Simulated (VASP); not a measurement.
Method: LDA (Ceperley-Alder, Perdew-Zunger), VASP's LDA PAW potentials (set 64) (plane waves; VASP 6.6.1).

The input files of a VASP run:

**INCAR**
```
! general
SYSTEM  = HgS
PREC    = Accurate
ENCUT   = 500
LREAL   = .False.
LASPH   = .True.

! electronic loop
EDIFF   = 1E-6
NELM    = 100
ALGO    = Normal
LMAXMIX = 6

! smearing
ISMEAR  = 1
SIGMA   = 0.1

! ions
IBRION  = 2
NSW     = 40
ISIF    = 3
EDIFFG  = -0.02
PSTRESS = 300

! output
LWAVE   = .False.
LCHARG  = .False.
```

**POSCAR**
```
HgS
1
    0.0000000000     2.6854072948     2.6854072948
    2.6854072948     0.0000000000     2.6854072948
    2.6854072948     2.6854072948     0.0000000000
Hg S
1 1
Direct
  0.0000000000   0.0000000000   0.0000000000
  0.2500000000   0.2500000000   0.2500000000
```

**KPOINTS**
```
Automatic
0
gamma
  12 12 12
```

POTCAR, in this order: Hg S (LDA.64 set). Program: vasp_std.

Output

File OSZICAR:
```
       N       E                     dE             d eps       ncg     rms          rms(c)
DAV:   1     0.117530256014E+03    0.11753E+03   -0.92232E+03  1912   0.127E+03
DAV:   2    -0.127723184160E+01   -0.11881E+03   -0.11292E+03  2127   0.300E+02
DAV:   3    -0.567781407479E+01   -0.44006E+01   -0.43848E+01  2297   0.601E+01
DAV:   4    -0.570935024241E+01   -0.31536E-01   -0.31530E-01  2092   0.531E+00
DAV:   5    -0.570975720343E+01   -0.40696E-03   -0.40696E-03  2247   0.601E-01    0.205E+01
DAV:   6    -0.521919927046E+01    0.49056E+00   -0.96499E-01  2763   0.165E+01    0.140E+01
DAV:   7    -0.518793352129E+01    0.31266E-01   -0.30194E-01  1942   0.501E+00    0.358E+00
DAV:   8    -0.518037310384E+01    0.75604E-02   -0.45995E-02  2002   0.331E+00    0.436E-01
DAV:   9    -0.518004498705E+01    0.32812E-03   -0.43770E-03  2132   0.973E-01    0.890E-02
DAV:  10    -0.518004683922E+01   -0.18522E-05   -0.11846E-04  2167   0.138E-01    0.424E-02
DAV:  11    -0.518004764625E+01   -0.80703E-06   -0.10935E-05  2097   0.394E-02    0.606E-03
DAV:  12    -0.518004731969E+01    0.32656E-06   -0.15377E-06  1166   0.227E-02
   1 F= 0.20721759E+01 E0= 0.20721301E+01  d E =0.207218E+01
```

**OUTCAR**
```
------------------------ aborting loop because EDIFF is reached ----------------------------------------
  FORCE on cell =-STRESS in cart. coord.  units (eV):
  Direction    XX          YY          ZZ          XY          YZ          ZX
  --------------------------------------------------------------------------------------
  Total        7.2355166      7.2355166      7.2355166      0.0000000      0.0000000     -0.0000000
  in kB      299.3089062    299.3089062    299.3089062      0.0000000      0.0000000     -0.0000000
  external PRESSURE =      -0.6910938 kB  Pullay stress =     300.0000000 kB
  volume of cell :       38.73
      direct lattice vectors                 reciprocal lattice vectors
     0.000000000  2.685407295  2.685407295    -0.186191495  0.186191495  0.186191495
     2.685407295  0.000000000  2.685407295     0.186191495 -0.186191495  0.186191495
     2.685407295  2.685407295  0.000000000     0.186191495  0.186191495 -0.186191495
  FREE ENERGIE OF THE ION-ELECTRON SYSTEM (eV)
  ---------------------------------------------------
  free  energy   TOTEN  =        -5.1800473197 eV

  energy  without entropy=       -5.1801845546  energy(sigma->0) =       -5.18009306
  enthalpy is  TOTEN    =         2.0721758662 eV   P V=        7.2522231859

 reached required accuracy - stopping structural energy minimisation
```
(Selected blocks of OUTCAR.)

The compound is HgS in the zinc blende structure, metacinnabar; cinnabar is the stable form. It was relaxed first under an external pressure of 30 GPa.
